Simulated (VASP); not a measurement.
# ZnAs2 (R-3m) in VASP: a series of runs

ZnAs2 is run at these levels: r2SCAN; tasks: single point.

Program: VASP 6.6.1. These are calculated values, not measurements. Logs are shortened: lines on timing, memory, paths and dates and some standing lists are left out, and cuts for length are marked.

## 1. The cell of the first run

It takes space group R-3m (No. 166, trigonal). The conventional cell has a = 3.531 Å, b = 3.531 Å, c = 15.998 Å, α = 90.00°, β = 90.00°, γ = 120.00°. Zn (site symmetry -3m) has 6 As at 2.44 Å within 3.2 Å. Within 3.2 Å of As (site symmetry 3m) lie 3 Zn at 2.44 Å.

## 2. Single point, r2SCAN

File POSCAR:

```
ZnAs2
1.0
    1.7656812273      1.0194165319      5.3328089906
   -1.7656812273      1.0194165319      5.3328089906
    0.0000000000     -2.0388330638      5.3328089906
Zn As
1 2
Direct
    0.0000000000      0.0000000000      0.0000000000
    0.7500000000      0.7500000000      0.7500000000
    0.2500000000      0.2500000000      0.2500000000
```

File INCAR.step1:

```
PREC     = Accurate       # precision mode
ENCUT    = 520            # plane-wave cutoff, eV
ISMEAR   = 0              # smearing method
SIGMA    = 0.1            # smearing width, eV
LREAL    = F              # projectors in reciprocal space
LASPH    = T              # aspherical terms in the spheres
NELM     = 80             # most SCF steps
NBANDS   = 18             # bands
GGA      = PE             # functional
ALGO     = Normal         # electronic algorithm
EDIFF    = 1E-4           # SCF threshold, eV
LWAVE    = T              # write WAVECAR
LCHARG   = F              # write CHGCAR
```

File INCAR.step2:

```
PREC     = Accurate       # precision mode
ENCUT    = 520            # plane-wave cutoff, eV
EDIFF    = 1E-6           # SCF threshold, eV
ISMEAR   = 0              # smearing method
SIGMA    = 0.1            # smearing width, eV
LREAL    = F              # projectors in reciprocal space
LASPH    = T              # aspherical terms in the spheres
NELM     = 80             # most SCF steps
ALGO     = Normal         # electronic algorithm
ISIF     = 2              # what is computed and relaxed
LWAVE    = F              # write WAVECAR
LCHARG   = F              # write CHGCAR
METAGGA  = R2SCAN         # meta-GGA
LMIXTAU  = T            
NBANDS   = 18             # bands
ISTART   = 1
```

File KPOINTS:

```
Automatic mesh
0
Gamma
  6 6 6
```

Potentials or basis: VASP PAW PBE potentials, release 64 (Zn, As).

On the command line:

```console
cat potpaw_PBE.64/Zn/POTCAR potpaw_PBE.64/As/POTCAR > POTCAR
cp INCAR.step1 INCAR
mpirun -np 1 vasp_std > vasp.out
cp INCAR.step2 INCAR
mpirun -np 1 vasp_std > vasp.out
```

OUTCAR:

```text
PREC = Accurate
   ENCUT = 520
   EDIFF = 1E-6
   ISMEAR = 0
   LREAL = F
   LASPH = T
   NELM = 80
   ISIF = 2
   METAGGA = R2SCAN
   ISTART = 1

 ion  position               nearest neighbor table
   1  0.000  0.000  0.000-   2 2.44   2 2.44   3 2.44   3 2.44   2 2.44   3 2.44
   2  0.750  0.750  0.750-   1 2.44   1 2.44   1 2.44
   3  0.250  0.250  0.250-   1 2.44   1 2.44   1 2.44

  LATTYP: Found a trigonal (rhomboedric) cell.
 ALAT       =     5.7092636997
 COS(alpha) =     0.8087090652

  Lattice vectors:

 A1 = (   1.7656812273,   1.0194165319,   5.3328089906)
 A2 = (  -1.7656812273,   1.0194165319,   5.3328089906)
 A3 = (   0.0000000000,  -2.0388330638,   5.3328089906)

Analysis of symmetry for initial positions (statically):
=====================================================================
 Subroutine PRICEL returns:
 Original cell was already a primitive cell.

 Routine SETGRP: Setting up the symmetry group for a
 trigonal (rhombohedral) supercell.

 Subroutine GETGRP returns: Found 12 space group operations
 (whereof 12 operations were pure point group operations)
 out of a pool of 12 trial point group operations.

The static configuration has the point symmetry D_3d.

Analysis of symmetry for dynamics (positions and initial velocities):
=====================================================================
 Subroutine PRICEL returns:
 Original cell was already a primitive cell.

 Routine SETGRP: Setting up the symmetry group for a
 trigonal (rhombohedral) supercell.

 Subroutine GETGRP returns: Found 12 space group operations
 (whereof 12 operations were pure point group operations)
 out of a pool of 12 trial point group operations.

The dynamic configuration has the point symmetry D_3d.

 Subroutine INISYM returns: Found 12 space group operations
 (whereof 12 operations are pure point group operations),
 and found     1 'primitive' translations

----------------------------------------------------------------------------------------

                                     Primitive cell

  volume of cell :      57.5932

  direct lattice vectors                    reciprocal lattice vectors
     1.765681227  1.019416532  5.332808991     0.283176823  0.163492215  0.062506145
[... 79 lines left out ...]
   PREC   = accura    normal or accurate (medium, high low for compatibility)
   ISTART =      1    job   : 0-new  1-cont  2-samecut
   ICHARG =      0    charge: 1-file 2-atom 10-const
   ISPIN  =      1    spin polarized calculation?
   LNONCOLLINEAR =      F non collinear calculations
   LSORBIT =      F    spin-orbit coupling
   LASPH  =      T    aspherical Exc in radial PAW
   ENCUT  =  520.0 eV  38.22 Ry    6.18 a.u.  10.62 10.62 10.62*2*pi/ulx,y,z
   NELM   =     80;   NELMIN=  2; NELMDL=  0     # of ELM steps
   EDIFF  = 0.1E-05   stopping-criterion for ELM
   LREAL  =      F    real-space projection
   EDIFFG = 0.1E-04   stopping-criterion for IOM
   NSW    =      0    number of steps for IOM
   IBRION =     -1    ionic relax: 0-MD 1-quasi-New 2-CG
   NFREE  =      0    steps in history (QN), initial steepest desc. (CG)
   ISIF   =      2    stress and relaxation
   ISYM   =      2    0-nonsym 1-usesym 2-fastsym
   POTIM  = 0.5000    time-step for ionic-motion
   TEBEG  =    0.0;   TEEND  =   0.0 temperature during run
   PSTRESS=    0.0 pullay stress
   NELECT =      22.0000    total number of electrons
   NUPDOWN=      -1.0000    fix difference up-down
   EMIN   =  10.00;   EMAX   =-10.00  energy-range for DOS
   EFERMI =   0.00;   METHOD = LEGACY
   ISMEAR =     0;   SIGMA  =   0.10  broadening in eV -4-tet -1-fermi 0-gaus
   EFERMI_NEDOS =   21; number of points for ismear=-14 and -15
   IALGO  =     38    algorithm
   IMIX   =      4    mixing-type and parameters
     AMIX     =   0.40;   BMIX     =  1.00
     AMIX_MAG =   1.60;   BMIX_MAG =  1.00
  volume/ion in A,a.u.               =      19.20       129.55
  Fermi-wavevector in a.u.,A,eV,Ry     =   1.187842  2.244696 19.197390  1.410968
  Thomas-Fermi vector in A             =   2.323984
   LORBIT       =      0    0 simple, 1 ext, 2 COOP (PROOUT), +10 PAW based schemes
   METAGGA = R2SCAN    functional components
   LHFCALC =     F    Hartree Fock is set to
   AEXX    =    0.0000 exact exchange contribution
   IVDW    =     0    specifies the selected vdW correction
   LEPSILON=     F    determine dielectric tensor
   LRPA    =     F    only Hartree local field effects (RPA)
 non-spin polarized calculation
 Gauss-broadening in eV      SIGMA  =   0.10
  energy-cutoff  :      520.00
  volume of cell :       57.59
 maximum number of plane-waves:      1586
   NGX = 21   NGY = 21   NGZ = 21

 number of electron      22.0000000 magnetization

 Free energy of the ion-electron system (eV)
  ---------------------------------------------------
  ext. energy  EPLUGINS =         0.00000000
  ---------------------------------------------------
  free energy    TOTEN  =       -36.78805978 eV

  energy without entropy =      -36.77441043  energy(sigma->0) =      -36.78123511

 E-fermi :   4.1190     XC(G=0): -10.9975

 val. band max:        4.1076302994   @ k =  -0.3333   0.5000   0.3333
 cond. band min:       4.1376076944   @ k =  -0.3333   0.3333   0.3333
 fundamental gap:      0.0299773949
 Fermi energy:         4.1190203937

 k-point     1 :       0.0000    0.0000    0.0000
  band No.  band energies     occupation
      1     -10.1336      2.00000
      2      -6.6160      2.00000
      3      -4.1759      2.00000
      4      -4.1759      2.00000
      5      -4.1556      2.00000
      6      -3.8026      2.00000
[... 481 lines left out ...]
      5      -3.7795      2.00000
      6      -3.7325      2.00000
[... 10 lines left out ...]
     17      13.2408      0.00000
     18      14.5145      0.00000

 [... further k-points ...]
[... 5 lines left out ...]
  --------------------------------------------------------------------------------------
  -------------------------------------------------------------------------------------
  Total        3.1652925      3.1652925      0.9836686      0.0000000      0.0000000      0.0000000
  in kB       88.0548294     88.0548294     27.3645393      0.0000000      0.0000000      0.0000000
  external PRESSURE =      67.8247327 kB  Pullay stress =       0.0000000 kB

 VOLUME and BASIS-vectors are now :
 -----------------------------------------------------------------------------
  energy-cutoff  :      520.00
  volume of cell :       57.59
      direct lattice vectors                 reciprocal lattice vectors
     1.765681227  1.019416532  5.332808991     0.283176823  0.163492215  0.062506145
    -1.765681227  1.019416532  5.332808991    -0.283176823  0.163492215  0.062506145
     0.000000000 -2.038833064  5.332808991     0.000000000 -0.326984430  0.062506145

 POSITION                                       TOTAL-FORCE (eV/Angst)
 -----------------------------------------------------------------------------------
      0.00000      0.00000      0.00000         0.000000     -0.000000     -0.000000
      0.00000      0.00000     11.99882         0.000000     -0.000000      1.136391
      0.00000      0.00000      3.99961         0.000000      0.000000     -1.136391
 -----------------------------------------------------------------------------------
    total drift:                                0.000000      0.000000     -0.000000

  FREE ENERGIE OF THE ION-ELECTRON SYSTEM (eV)
  ---------------------------------------------------
  free  energy   TOTEN  =       -36.7880597827 eV

  energy  without entropy=      -36.7744104332  energy(sigma->0) =      -36.78123511
```

Run time: 4 min. Hardware: 1 thread of AMD EPYC 7R43 (Zen 3), shared host; peak memory 0.26 GiB.

Results:

| Property | Result |
| --- | --- |
| Free energy | -36.7881 eV |
| Pressure | 6.8 GPa |
| Largest force | 1.136 eV/Å |
| Band gap on the k mesh | zero (band 11 reaches 5.87 eV, above the bottom of band 12 at 3.19 eV) |

Forces in eV/Å, atoms in the order of the input:
```
Zn   0.000  0.000  0.000
As   0.000  0.000  1.136
As   0.000  0.000 -1.136
```

Caveat: the PAW data sets were made with another functional, which shifts forces and pressure a little.

(Part 1 of 2 ends here.)
